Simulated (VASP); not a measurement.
Output of a VASP run:

### OUTCAR
```
 ion  position               nearest neighbor table
   1  0.000  0.000  0.000-   2 3.33   2 3.33   2 3.33   2 3.33   2 3.33   2 3.33
   2  0.500  0.500  0.500-   1 3.33   1 3.33   1 3.33   1 3.33   1 3.33   1 3.33
  LATTYP: Found a face centered cubic cell.
 ALAT       =     6.6600000000
 Subroutine PRICEL returns:
 Original cell was already a primitive cell.
 Subroutine GETGRP returns: Found 48 space group operations
The static configuration has the point symmetry O_h .
The dynamic configuration has the point symmetry O_h .
 Subroutine INISYM returns: Found 48 space group operations
 Subroutine IBZKPT returns following result:
 Found     16 irreducible k-points:

 Following reciprocal coordinates:
            Coordinates               Weight
  0.000000  0.000000  0.000000      1.000000
  0.166667  0.000000  0.000000      8.000000
  0.333333  0.000000  0.000000      8.000000
  0.500000  0.000000  0.000000      4.000000
  0.166667  0.166667  0.000000      6.000000
  0.333333  0.166667  0.000000     24.000000
  0.500000  0.166667  0.000000     24.000000
 -0.333333  0.166667  0.000000     24.000000
 -0.166667  0.166667  0.000000     12.000000
  0.333333  0.333333  0.000000      6.000000
  0.500000  0.333333  0.000000     24.000000
 -0.333333  0.333333  0.000000     12.000000
  0.500000  0.500000  0.000000      3.000000
  0.500000  0.333333  0.166667     24.000000
 -0.333333  0.333333  0.166667     24.000000
 -0.333333  0.500000  0.166667     12.000000
 Subroutine IBZKPT_HF returns following result:
   k-points           NKPTS =     16   k-points in BZ     NKDIM =     16   number of bands    NBANDS=     12
   number of dos      NEDOS =    301   number of ions     NIONS =      2
   total plane-waves  NPLWV =  21952
   dimension x,y,z NGX =    28 NGY =   28 NGZ =   28
   dimension x,y,z NGXF=    56 NGYF=   56 NGZF=   56
   ions per type =               1   1
   PREC   = accura    normal or accurate (medium, high low for compatibility)
   ISTART =      0    job   : 0-new  1-cont  2-samecut
   ICHARG =      2    charge: 1-file 2-atom 10-const
   ISPIN  =      1    spin polarized calculation?
   LNONCOLLINEAR =      F non collinear calculations
   LSORBIT =      F    spin-orbit coupling
   INIWAV =      1    electr: 0-lowe 1-rand  2-diag
   ENCUT  =  300.0 eV  22.05 Ry    4.70 a.u.   6.65  6.65  6.65*2*pi/ulx,y,z
   NELM   =    100;   NELMIN=  2; NELMDL= -5     # of ELM steps
   EDIFF  = 0.1E-07   stopping-criterion for ELM
   LREAL  =      F    real-space projection
   NLSPLINE    = F    spline interpolate recip. space projectors
   LMAXMIX     =    4 max onsite mixed and CHGCAR
   VOSKOWN=      0    Vosko Wilk Nusair interpolation
   EDIFFG = 0.1E-06   stopping-criterion for IOM
   NSW    =      1    number of steps for IOM
   NBLOCK =      1;   KBLOCK =      1    inner block; outer block
   IBRION =      8    ionic relax: 0-MD 1-quasi-New 2-CG
   NFREE  =      0    steps in history (QN), initial steepest desc. (CG)
   ISIF   =      2    stress and relaxation
   ISYM   =      2    0-nonsym 1-usesym 2-fastsym
   TEIN   =    0.0    initial temperature
   TEBEG  =    0.0;   TEEND  =   0.0 temperature during run
   SMASS  =  -3.00    Nose mass-parameter (am)
   PSTRESS=    0.0 pullay stress
   NELECT =      16.0000    total number of electrons
   EFERMI =   0.00;   METHOD = LEGACY
   ISMEAR =    -1;   SIGMA  =   0.01  broadening in eV -4-tet -1-fermi 0-gaus
   IALGO  =     38    algorithm
   LDIAG  =      T    sub-space diagonalisation (order eigenvalues)
   IMIX   =      4    mixing-type and parameters
     AMIX     =   0.40;   BMIX     =  1.00
     AMIX_MAG =   1.60;   BMIX_MAG =  1.00
     AMIN     =   0.10
   GGA     = CA    functional components
   VOSKOWN =     0    Vosko Wilk Nusair interpolation
   LHFCALC =     F    Hartree Fock is set to
   LHFONE  =     F    Hartree Fock one center treatment
   AEXX    =    0.0000 exact exchange contribution
   IVDW    =     0    specifies the selected vdW correction
   LEPSILON=     T    determine dielectric tensor
...
```

File OSZICAR:
```
...
 Linear response DOF=           2
 Linear response progress:
  Degree of freedom:   1/  2
       N       E                     dE             d eps       ncg     rms          rms(c)
RMM:   1    -0.287669870881E+00   -0.28767E+00    0.70847E-01  1101   0.532E+00
RMM:   2    -0.288996361390E+00   -0.13265E-02   -0.34432E-02  1256   0.106E+00    0.273E-01
RMM:   3    -0.289885891642E+00   -0.88953E-03   -0.32258E-03  1445   0.355E-01    0.189E-01
RMM:   4    -0.289840644879E+00    0.45247E-04   -0.47500E-04  1412   0.151E-01    0.547E-02
RMM:   5    -0.290000145841E+00   -0.15950E-03   -0.62674E-05  1551   0.527E-02    0.158E-02
RMM:   6    -0.290078090311E+00   -0.77944E-04   -0.10031E-05  1544   0.210E-02    0.450E-03
RMM:   7    -0.290048420948E+00    0.29669E-04   -0.23728E-06  1584   0.889E-03    0.123E-03
RMM:   8    -0.290041960830E+00    0.64601E-05   -0.14845E-06  1724   0.357E-03    0.453E-04
RMM:   9    -0.290042209566E+00   -0.24874E-06    0.62791E-07  1752   0.149E-03    0.277E-04
RMM:  10    -0.290040272300E+00    0.19373E-05    0.16282E-06  1715   0.827E-04    0.155E-04
RMM:  11    -0.290040017073E+00    0.25523E-06    0.12251E-06  1733   0.540E-04    0.424E-05
RMM:  12    -0.290040032880E+00   -0.15806E-07    0.66839E-07  1810   0.389E-04    0.524E-05
RMM:  13    -0.290039881773E+00    0.15111E-06    0.25060E-07  1741   0.322E-04    0.460E-05
RMM:  14    -0.290039957553E+00   -0.75780E-07    0.73948E-08  1777   0.285E-04    0.565E-05
RMM:  15    -0.290039898026E+00    0.59527E-07   -0.29770E-08  1740   0.264E-04    0.557E-05
RMM:  16    -0.290039822403E+00    0.75624E-07   -0.65668E-08  1679   0.251E-04    0.528E-05
 Linear response progress:
  Degree of freedom:   2/  2
       N       E                     dE             d eps       ncg     rms          rms(c)
RMM:   1    -0.539253946915E-01   -0.53925E-01    0.31899E-02  1568   0.959E-01
RMM:   2    -0.517510832875E-01    0.21743E-02   -0.45263E-03  1399   0.319E-01    0.249E-01
RMM:   3    -0.520422407707E-01   -0.29116E-03   -0.65957E-04  1353   0.105E-01    0.155E-01
RMM:   4    -0.523850828493E-01   -0.34284E-03   -0.15188E-04  1325   0.531E-02    0.262E-02
RMM:   5    -0.524626882441E-01   -0.77605E-04   -0.31993E-05  1474   0.181E-02    0.729E-03
RMM:   6    -0.524649309277E-01   -0.22427E-05   -0.51140E-06  1440   0.760E-03    0.377E-03
RMM:   7    -0.524687052781E-01   -0.37744E-05    0.55838E-07  1565   0.304E-03    0.136E-03
RMM:   8    -0.524665102575E-01    0.21950E-05    0.64618E-06  1655   0.134E-03    0.361E-04
RMM:   9    -0.524674194856E-01   -0.90923E-06    0.84197E-07  1590   0.709E-04    0.314E-04
RMM:  10    -0.524668223157E-01    0.59717E-06    0.55794E-06  1635   0.407E-04    0.603E-05
RMM:  11    -0.524669132507E-01   -0.90935E-07   -0.18648E-07  1735   0.247E-04    0.470E-05
RMM:  12    -0.524668640259E-01    0.49225E-07    0.14198E-06  1698   0.171E-04    0.147E-05
RMM:  13    -0.524668582884E-01    0.57375E-08   -0.20907E-07  1671   0.135E-04    0.155E-05
RMM:  14    -0.524668528139E-01    0.54745E-08    0.65567E-07  1609   0.119E-04    0.355E-06
RMM:  15    -0.524668468370E-01    0.59769E-08   -0.12118E-07  1531   0.108E-04    0.415E-06
RMM:  16    -0.524668455321E-01    0.13049E-08    0.25285E-08  1381   0.104E-04    0.252E-06
 Linear response finished
```

File OUTCAR:
```
------------------------ aborting loop because EDIFF is reached ----------------------------------------

 HEAD OF MICROSCOPIC STATIC DIELECTRIC TENSOR (INDEPENDENT PARTICLE, excluding Hartree and local field effects)
 ------------------------------------------------------
           7.034447     0.000000    -0.000000
           0.000000     7.034447    -0.000000
          -0.000000     0.000000     7.034447
 ------------------------------------------------------

 MACROSCOPIC STATIC DIELECTRIC TENSOR (including local field effects in DFT)
 ------------------------------------------------------
           6.362313     0.000000    -0.000000
          -0.000000     6.362313     0.000000
           0.000000    -0.000000     6.362313
 ------------------------------------------------------

 PIEZOELECTRIC TENSOR (including local field effects)  for field in x, y, z        (e  Angst)
          XX          YY          ZZ          XY          YZ          ZX
  --------------------------------------------------------------------------------
  x     0.00000     0.00000     0.00000     0.00000     0.00000     0.00000
  y     0.00000     0.00000     0.00000     0.00000     0.00000     0.00000
  z     0.00000     0.00000     0.00000     0.00000     0.00000     0.00000

 PIEZOELECTRIC TENSOR (including local field effects)  for field in x, y, z        (C/m^2)
          XX          YY          ZZ          XY          YZ          ZX
  --------------------------------------------------------------------------------
  x     0.00000     0.00000     0.00000     0.00000     0.00000     0.00000
  y     0.00000     0.00000     0.00000     0.00000     0.00000     0.00000
  z     0.00000     0.00000     0.00000     0.00000     0.00000     0.00000

 BORN EFFECTIVE CHARGES (including local field effects) (in |e|, cummulative output)
 ---------------------------------------------------------------------------------
 ion    1
    1     2.45518     0.00000     0.00000
    2     0.00000     2.45518     0.00000
    3     0.00000     0.00000     2.45518
 ion    2
    1    -2.45518     0.00000     0.00000
    2     0.00000    -2.45518     0.00000
    3     0.00000     0.00000    -2.45518

   1 f  =    3.313678 THz    20.820450 2PiTHz  110.532385 cm-1    13.704263 meV
             X         Y         Z           dx          dy          dz
      0.000000  0.000000  0.000000     0.770411   -0.000000    0.000000
      3.330000  3.330000  3.330000    -0.637547    0.000000    0.000000

   2 f  =    3.313678 THz    20.820450 2PiTHz  110.532385 cm-1    13.704263 meV
             X         Y         Z           dx          dy          dz
      0.000000  0.000000  0.000000     0.000000    0.000000   -0.770411
      3.330000  3.330000  3.330000    -0.000000    0.000000    0.637547

   3 f  =    3.313678 THz    20.820450 2PiTHz  110.532385 cm-1    13.704263 meV
             X         Y         Z           dx          dy          dz
      0.000000  0.000000  0.000000     0.000000    0.770411    0.000000
      3.330000  3.330000  3.330000    -0.000000   -0.637547    0.000000

   4 f/i=    0.002199 THz     0.013817 2PiTHz    0.073354 cm-1     0.009095 meV
             X         Y         Z           dx          dy          dz
      0.000000  0.000000  0.000000    -0.482794   -0.328155    0.256302
      3.330000  3.330000  3.330000    -0.583408   -0.396542    0.309715

   5 f/i=    0.002199 THz     0.013817 2PiTHz    0.073354 cm-1     0.009095 meV
             X         Y         Z           dx          dy          dz
      0.000000  0.000000  0.000000    -0.396212    0.241391   -0.437279
      3.330000  3.330000  3.330000    -0.478783    0.291696   -0.528407

   6 f/i=    0.002199 THz     0.013817 2PiTHz    0.073354 cm-1     0.009095 meV
             X         Y         Z           dx          dy          dz
      0.000000  0.000000  0.000000     0.128032   -0.490419   -0.386734
      3.330000  3.330000  3.330000     0.154713   -0.592622   -0.467329
...
```
(Selected blocks of OUTCAR.)

### POSCAR
```
SrTe
1
    0.0000000000     3.3300000000     3.3300000000
    3.3300000000     0.0000000000     3.3300000000
    3.3300000000     3.3300000000     0.0000000000
Sr Te
1 1
Direct
  0.0000000000   0.0000000000   0.0000000000
  0.5000000000   0.5000000000   0.5000000000
```

Task: Reconstruct the remaining input files.

Result: Several could match; the one computed here: the input of the run itself, LDA (Ceperley-Alder, Perdew-Zunger), plane waves, VASP's LDA PAW potentials (set 64).

INCAR:
```
SYSTEM=SrTe
PREC=Accurate; ENCUT=300; LREAL=.FALSE.
LASPH=.TRUE.
EDIFF=1E-8; NELM=100; ALGO=Normal
LMAXMIX=4
ISMEAR=-1; SIGMA=0.01
IBRION=8; NSW=1; ISIF=2
LWAVE=.FALSE.; LCHARG=.FALSE.
LEPSILON=.TRUE.
```

### KPOINTS
```
Automatic mesh
0
Gamma
6 6 6
0 0 0
```

POTCAR, in this order: Sr_sv Te (LDA.64 set). Program: vasp_std.

At this cut-off the stress carries a Pulay error, which pulls relaxed volumes low. The dielectric response may not be converged in the k-mesh; for small gaps it tends to come out too large.

The structure is a typed SrTe crystal (Fm-3m). The cell was not relaxed at this level. The run is one of a series of settings (EDIFF = 1E-8, GGA removed, IBRION = 8, LEPSILON = .TRUE., NSW = 1, POTCAR Sr_sv Te (LDA.64 set) against the base run), some of them coarse on purpose.
